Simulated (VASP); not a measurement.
# Tl2Pt (P1) in VASP: single point with PBE

Aim: the single point of Tl2Pt with PBE.

Program: VASP 6.6.1. These are calculated values, not measurements. Logs are shortened: lines on timing, memory, paths and dates and some standing lists are left out, and cuts for length are marked.

### 1 The cell of the first run

The typed cell holds 6 atoms: a = 5.801 Å, b = 5.741 Å, c = 5.905 Å, α = 103.45°, β = 120.20°, γ = 62.06°.

### 2 Single point, PBE

INCAR

```
SYSTEM = Tl2Pt
PREC = Accurate
ENCUT = 500
EDIFF = 1E-6
ISMEAR = -5
SIGMA = 0.1
LREAL = .FALSE.
LASPH = .TRUE.
NELM = 120
ALGO = Normal
ISIF = 2
LWAVE = .FALSE.
LCHARG = .FALSE.
GGA = PE
NBANDS = 45
GGA_COMPAT = .FALSE.
```

KPOINTS

```
Automatic mesh
0
G
  4 4 4
  0 0 0
```

POSCAR

```
Tl2Pt
1.0
   -0.1132340000      0.0570170000      5.7995750000
    3.5402520000     -3.5522010000      2.7950130000
    3.6738880000      3.5726020000     -2.9343850000
Pt Tl
2 4
Direct
    0.2164650000      0.0014490000      0.9938250000
    0.7737860000      0.0162210000      0.0064400000
    0.6327610000      0.5243100000      0.7703690000
    0.1380910000      0.2067080000      0.4894780000
    0.3307930000      0.5129110000      0.1860280000
    0.9055810000      0.8122050000      0.5356320000
```

Potentials or basis: VASP PAW PBE potentials, release 64 (Pt, Tl_d).

Launch:

```bash
$ cat potpaw_PBE.64/Pt/POTCAR potpaw_PBE.64/Tl_d/POTCAR > POTCAR
$ mpirun -np 1 vasp_std > vasp.out
```

OUTCAR:

```text
SYSTEM = Tl2Pt
   PREC = Accurate
   ENCUT = 500
   EDIFF = 1E-6
   ISMEAR = -5
   LREAL = .FALSE.
   LASPH = .TRUE.
   NELM = 120
   ISIF = 2
   GGA = PE

 ion  position               nearest neighbor table
   1  0.216  0.001  0.994-   2 2.57   6 2.70   5 2.93   4 3.07   5 3.14   3 3.17   4 3.20   3 3.23
                             2 3.24   6 3.48
   2  0.774  0.016  0.006-   1 2.57   4 2.91   5 3.02   6 3.08   3 3.10   3 3.13   6 3.19   5 3.21
                             1 3.24   4 3.25
   3  0.633  0.524  0.770-   5 2.98   2 3.10   2 3.13   1 3.17   1 3.23   6 3.33   5 3.50   6 3.59
                             4 3.61   4 3.63   5 3.69   4 3.75   6 3.83   4 4.00
   4  0.138  0.207  0.489-   2 2.91   1 3.07   6 3.08   1 3.20   6 3.25   2 3.25   5 3.59   3 3.61
                             3 3.63   5 3.68   3 3.75   6 3.83   5 3.85   5 3.89   3 4.00
   5  0.331  0.513  0.186-   1 2.93   3 2.98   2 3.02   1 3.14   2 3.21   3 3.50   6 3.58   4 3.59
                             6 3.65   4 3.68   3 3.69   4 3.85   4 3.89   6 3.89   6 3.99
   6  0.906  0.812  0.536-   1 2.70   2 3.08   4 3.08   2 3.19   4 3.25   3 3.33   1 3.48   5 3.58
                             3 3.59   5 3.65   4 3.83   3 3.83   5 3.89   5 3.99

  LATTYP: Found a triclinic cell.
 ALAT       =     5.9052140872
 B/A-ratio  =     1.7287422533
 C/A-ratio  =     0.9722585294
 COS(alpha) =     0.0028157546
 COS(beta)  =     0.2325895719
 COS(gamma) =     0.8710880802

  Lattice vectors:

 A1 = (  -3.6738880000,  -3.5726020000,   2.9343850000)
 A2 = (  -7.2345420000,  -7.2022210000,   0.0691950000)
 A3 = (   3.5402520000,  -3.5522010000,   2.7950130000)

Analysis of symmetry for initial positions (statically):
=====================================================================
 Subroutine PRICEL returns:
 Original cell was already a primitive cell.

 Routine SETGRP: Setting up the symmetry group for a
 triclinic supercell.

 Subroutine GETGRP returns: Found  1 space group operations
 (whereof  1 operations were pure point group operations)
 out of a pool of  2 trial point group operations.

The static configuration has the point symmetry C_1 .

Analysis of symmetry for dynamics (positions and initial velocities):
=====================================================================
 Subroutine PRICEL returns:
 Original cell was already a primitive cell.

 Routine SETGRP: Setting up the symmetry group for a
 triclinic supercell.

 Subroutine GETGRP returns: Found  1 space group operations
 (whereof  1 operations were pure point group operations)
 out of a pool of  2 trial point group operations.

The dynamic configuration has the point symmetry C_1 .

 Subroutine INISYM returns: Found  1 space group operations
 (whereof  1 operations are pure point group operations),
 and found     1 'primitive' translations

----------------------------------------------------------------------------------------

                                     Primitive cell

  volume of cell :     150.1674

  direct lattice vectors                    reciprocal lattice vectors
    -0.113234000  0.057017000  5.799575000     0.002917119  0.137559981  0.171130998
     3.540252000 -3.552201000  2.795013000     0.139090646 -0.139675552  0.004088864
     3.673888000  3.572602000 -2.934385000     0.138249827  0.138834695  0.001334347

  length of vectors
     5.800960529  5.741394764  5.905214087     0.219583872  0.197160306  0.195933324

  position of ions in fractional coordinates (direct lattice)
     0.216465000  0.001449000  0.993825000
     0.773786000  0.016221000  0.006440000
     0.632761000  0.524310000  0.770369000
     0.138091000  0.206708000  0.489478000
     0.330793000  0.512911000  0.186028000
     0.905581000  0.812205000  0.535632000

  ion indices of the primitive-cell ions
   primitive index   ion index
                 1           1
                 2           2
                 3           3
                 4           4
                 5           5
                 6           6

----------------------------------------------------------------------------------------

 KPOINTS: Automatic mesh

Automatic generation of k-mesh.
 Grid dimensions read from file:
 generate k-points for:    4    4    4

 Generating k-lattice:

  Cartesian coordinates                     Fractional coordinates (reciprocal lattice)
     0.000729280  0.034389995  0.042782750     0.250000000 -0.000000000  0.000000000
     0.034772662 -0.034918888  0.001022216     0.000000000  0.250000000 -0.000000000
     0.034562457  0.034708674  0.000333587    -0.000000000  0.000000000  0.250000000

  Length of vectors
     0.054895968  0.049290077  0.048983331

  Shift w.r.t. Gamma in fractional coordinates (k-lattice)
     0.000000000  0.000000000  0.000000000

 TETIRR: Found    192 inequivalent tetrahedra from      384

 Subroutine IBZKPT returns following result:
 ===========================================

 Found     36 irreducible k-points:

 Following reciprocal coordinates:
            Coordinates               Weight
  0.000000  0.000000  0.000000      1.000000
  0.250000 -0.000000  0.000000      2.000000
  0.500000 -0.000000  0.000000      1.000000
  0.000000  0.250000 -0.000000      2.000000
  0.250000  0.250000  0.000000      2.000000
  0.500000  0.250000  0.000000      2.000000
[... 16 lines left out ...]
 -0.000000 -0.250000  0.250000      2.000000
  0.250000 -0.250000  0.250000      2.000000
 [... further k-points ...]
   k-points           NKPTS =     36   k-points in BZ     NKDIM =     36   number of bands    NBANDS=     45
   number of dos      NEDOS =    301   number of ions     NIONS =      6
   total plane-waves  NPLWV =  84672
   dimension x,y,z NGX =    42 NGY =   42 NGZ =   48
   dimension x,y,z NGXF=    84 NGYF=   84 NGZF=   96
   ions per type =               2   4
   NGX,Y,Z   is equivalent  to a cutoff of  12.04, 12.16, 13.51 a.u.
   NGXF,Y,Z  is equivalent  to a cutoff of  24.07, 24.32, 27.03 a.u.
 SYSTEM =  Tl2Pt
   PREC   = accura    normal or accurate (medium, high low for compatibility)
   ISTART =      0    job   : 0-new  1-cont  2-samecut
   ICHARG =      2    charge: 1-file 2-atom 10-const
   ISPIN  =      1    spin polarized calculation?
   LNONCOLLINEAR =      F non collinear calculations
   LSORBIT =      F    spin-orbit coupling
   LASPH  =      T    aspherical Exc in radial PAW
   ENCUT  =  500.0 eV  36.75 Ry    6.06 a.u.  10.58 10.47 10.77*2*pi/ulx,y,z
   NELM   =    120;   NELMIN=  2; NELMDL= -5     # of ELM steps
   EDIFF  = 0.1E-05   stopping-criterion for ELM
   LREAL  =      F    real-space projection
   EDIFFG = 0.1E-04   stopping-criterion for IOM
   NSW    =      0    number of steps for IOM
   IBRION =     -1    ionic relax: 0-MD 1-quasi-New 2-CG
   NFREE  =      0    steps in history (QN), initial steepest desc. (CG)
   ISIF   =      2    stress and relaxation
   ISYM   =      2    0-nonsym 1-usesym 2-fastsym
   POTIM  = 0.5000    time-step for ionic-motion
   TEBEG  =    0.0;   TEEND  =   0.0 temperature during run
   PSTRESS=    0.0 pullay stress
   NELECT =      72.0000    total number of electrons
   NUPDOWN=      -1.0000    fix difference up-down
   EMIN   =  10.00;   EMAX   =-10.00  energy-range for DOS
   EFERMI =   0.00;   METHOD = LEGACY
   ISMEAR =    -5;   SIGMA  =   0.10  broadening in eV -4-tet -1-fermi 0-gaus
   EFERMI_NEDOS =   21; number of points for ismear=-14 and -15
   IALGO  =     38    algorithm
   IMIX   =      4    mixing-type and parameters
     AMIX     =   0.40;   BMIX     =  1.00
     AMIX_MAG =   1.60;   BMIX_MAG =  1.00
  volume/ion in A,a.u.               =      25.03       168.90
  Fermi-wavevector in a.u.,A,eV,Ry     =   1.281328  2.421359 22.338076  1.641802
  Thomas-Fermi vector in A             =   2.413705
   LORBIT       =      0    0 simple, 1 ext, 2 COOP (PROOUT), +10 PAW based schemes
   GGA     = PE    functional components
   LHFCALC =     F    Hartree Fock is set to
   AEXX    =    0.0000 exact exchange contribution
   IVDW    =     0    specifies the selected vdW correction
   LEPSILON=     F    determine dielectric tensor
   LRPA    =     F    only Hartree local field effects (RPA)
 non-spin polarized calculation
 Fermi weights with tetrahedron method with Bloechl corrections
  energy-cutoff  :      500.00
  volume of cell :      150.17
 maximum number of plane-waves:      3835
   NGX = 21   NGY = 21   NGZ = 21

 number of electron      72.0000000 magnetization

 Free energy of the ion-electron system (eV)
  ---------------------------------------------------
  ext. energy  EPLUGINS =         0.00000000
  ---------------------------------------------------
  free energy    TOTEN  =       -20.59849467 eV

  energy without entropy =      -20.59849467  energy(sigma->0) =      -20.59849467

 E-fermi :   6.9039     XC(G=0): -10.6882

 val. band max:        7.2009721375   @ k =   0.5000   0.2500   0.2500
 cond. band min:       6.9233937894   @ k =   0.0000   0.5000  -0.0000
 fundamental gap:     -0.2775783481
 Fermi energy:         6.9038836123

 k-point     1 :       0.0000    0.0000    0.0000
  band No.  band energies     occupation
      1      -4.8471      2.00000
      2      -4.7644      2.00000
      3      -4.7571      2.00000
      4      -4.7414      2.00000
      5      -4.6932      2.00000
      6      -4.6646      2.00000
[... 37 lines left out ...]
     44      11.4493      0.00000
     45      12.7823      0.00000

 k-point     2 :       0.2500   -0.0000    0.0000
  band No.  band energies     occupation
      1      -4.8799      2.00000
      2      -4.8257      2.00000
      3      -4.7704      2.00000
      4      -4.7004      2.00000
      5      -4.6690      2.00000
      6      -4.6320      2.00000
[... 37 lines left out ...]
     44      12.0957      0.00000
     45      12.6423      0.00000

 k-point     3 :       0.5000   -0.0000    0.0000
  band No.  band energies     occupation
      1      -4.9008      2.00000
      2      -4.8402      2.00000
      3      -4.7767      2.00000
      4      -4.7141      2.00000
      5      -4.6497      2.00000
      6      -4.6297      2.00000
[... 37 lines left out ...]
     44      12.7100      0.00000
     45      12.9396      0.00000

 k-point     4 :       0.0000    0.2500   -0.0000
  band No.  band energies     occupation
      1      -4.8842      2.00000
      2      -4.8320      2.00000
      3      -4.8160      2.00000
      4      -4.7048      2.00000
      5      -4.6800      2.00000
      6      -4.6513      2.00000
[... 901 lines left out ...]
     44      12.1776      0.00000
     45      13.1659      0.00000

 k-point    23 :      -0.0000   -0.2500    0.2500
  band No.  band energies     occupation
      1      -4.9105      2.00000
      2      -4.8649      2.00000
      3      -4.8505      2.00000
      4      -4.6706      2.00000
      5      -4.6610      2.00000
      6      -4.6289      2.00000
[... 37 lines left out ...]
     44      12.0804      0.00000
     45      12.4283      0.00000

 k-point    24 :       0.2500   -0.2500    0.2500
  band No.  band energies     occupation
      1      -4.9229      2.00000
      2      -4.8668      2.00000
      3      -4.8437      2.00000
      4      -4.7458      2.00000
      5      -4.6465      2.00000
      6      -4.6290      2.00000
[... 37 lines left out ...]
     44      12.8752      0.00000
     45      13.2499      0.00000

 [... further k-points ...]

------------------------ aborting loop because EDIFF is reached ----------------------------------------

  FORCE on cell =-STRESS in cart. coord.  units (eV):
  Direction    XX          YY          ZZ          XY          YZ          ZX
  --------------------------------------------------------------------------------------
  -------------------------------------------------------------------------------------
  Total       -0.2219541     -1.2990408      0.3495723      0.8906257      0.1248090      0.2506963
  in kB       -2.3680888    -13.8598223      3.7296824      9.5023299      1.3316213      2.6747475
  external PRESSURE =      -4.1660762 kB  Pullay stress =       0.0000000 kB

 VOLUME and BASIS-vectors are now :
 -----------------------------------------------------------------------------
  energy-cutoff  :      500.00
  volume of cell :      150.17
      direct lattice vectors                 reciprocal lattice vectors
    -0.113234000  0.057017000  5.799575000     0.002917119  0.137559981  0.171130998
     3.540252000 -3.552201000  2.795013000     0.139090646 -0.139675552  0.004088864
     3.673888000  3.572602000 -2.934385000     0.138249827  0.138834695  0.001334347

 POSITION                                       TOTAL-FORCE (eV/Angst)
 -----------------------------------------------------------------------------------
      3.63182      3.55774     -1.65681         0.628918      0.146786      1.693674
     -0.00653      0.00951      4.51407         0.078073     -0.110062     -1.613487
      4.61479      0.92585      2.87464         0.703387      0.609270      0.149736
      2.51445      1.02232     -0.05770        -0.041755      0.326118      0.283070
      2.46182     -1.13850      2.80617        -0.769513     -0.137809      0.140674
      4.74072     -0.91988      5.95036        -0.599111     -0.834302     -0.653668
 -----------------------------------------------------------------------------------
    total drift:                                0.000043     -0.000157      0.000405

  FREE ENERGIE OF THE ION-ELECTRON SYSTEM (eV)
  ---------------------------------------------------
  free  energy   TOTEN  =       -20.5984946677 eV

  energy  without entropy=      -20.5984946677  energy(sigma->0) =      -20.59849467
```

Wall time 4.9 min (1 thread of Intel Xeon 8259CL, shared host); peak memory 0.38 GiB.

Results:

| Quantity | Value |
| --- | --- |
| Free energy | -20.5985 eV |
| Pressure | -0.4 GPa |
| Largest force | 1.813 eV/Å |
| Band gap on the k mesh | zero (bands 36 and 37 overlap by 0.96 eV) |

Forces in eV/Å, atoms in the order of the input:
```
Pt   0.629  0.147  1.694
Pt   0.078 -0.110 -1.613
Tl   0.703  0.609  0.150
Tl  -0.042  0.326  0.283
Tl  -0.770 -0.138  0.141
Tl  -0.599 -0.834 -0.654
```

Levels at points of the mesh, in eV from the Fermi level:
| k point | band 32 | band 33 | band 34 | band 35 | band 36 | band 37 | band 38 | band 39 | band 40 | band 41 |
| --- | --- | --- | --- | --- | --- | --- | --- | --- | --- | --- |
| (0.00, 0.00, 0.00) | -1.54 | -1.43 | -1.16 | -1.06 | 0.18 | 0.44 | 0.58 | 0.70 | 0.92 | 1.27 |
| (0.50, 0.00, 0.00) | -1.96 | -1.85 | -1.50 | -1.41 | -0.81 | 1.03 | 1.25 | 2.53 | 2.69 | 3.51 |
| (0.00, 0.50, 0.00) | -1.79 | -1.55 | -1.07 | -0.86 | -0.40 | 0.02 | 0.44 | 1.36 | 1.73 | 3.56 |
| (0.50, 0.50, 0.00) | -1.91 | -1.67 | -1.55 | -1.43 | -0.79 | 0.67 | 1.01 | 2.51 | 2.64 | 4.00 |
| (0.00, 0.00, 0.50) | -1.72 | -1.53 | -1.11 | -0.80 | -0.20 | 0.10 | 0.31 | 1.36 | 1.75 | 3.58 |
| (0.50, 0.00, 0.50) | -2.01 | -1.72 | -1.51 | -1.30 | -0.69 | 0.92 | 1.36 | 2.55 | 2.75 | 3.47 |
| (0.00, 0.50, 0.50) | -1.87 | -1.68 | -1.13 | -1.04 | 0.59 | 1.61 | 2.48 | 3.47 | 3.69 | 3.90 |
| (0.50, 0.50, 0.50) | -1.93 | -1.82 | -1.43 | -1.32 | -0.82 | 0.75 | 1.18 | 2.45 | 2.81 | 3.52 |

Caveat: spin-orbit coupling is left out, which moves the levels of the heavy elements; forces of over 1 eV/Å act on the atoms, so gaps and moduli don't describe the material at rest; tetrahedron occupations give inexact forces and stress in metals.
